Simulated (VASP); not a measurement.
Input:

```xyz
2
Lattice="0.0000 3.0874 3.0874 3.0874 0.0000 3.0874 3.0874 3.0874 0.0000" Properties=species:S:1:pos:R:3 pbc="T T T"
Pb     0.0000     0.0000     0.0000
Se     3.0874     3.0874     3.0874
```

The numbers are results of r2SCAN meta-GGA, VASP's PBE PAW potentials (set 64) (plane waves; VASP), not measurements. Run with 480 eV cut-off, 8×8×8 Γ-centred mesh, Gaussian smearing of 0.050 eV, potentials Pb_d Se. Spin–orbit coupling is left out; it would narrow the gap at ambient pressure strongly.

Each relaxation starts from this cell; other phases were not tried.

Task: The cell is relaxed at 2 GPa. What happens?

Result: The volume per atom goes from 29.43 to 28.44 Å³ (-3.4 %), and the cell becomes a = b = c = 6.1046 Å, α = β = γ = 90.00°, space group Fm-3m. The gap on the mesh goes from 0.67 to 0.55 eV.

Task: The cell is relaxed at 20 GPa. What happens?

Result: The volume per atom goes from 29.43 to 23.30 Å³ (-20.8 %), and the cell becomes a = b = c = 5.7121 Å, α = β = γ = 90.00°, space group Fm-3m.

Failed runs are left out, and for metals the shear rows, which the mesh's noise covers.

The compound is PbSe in the rock salt structure.
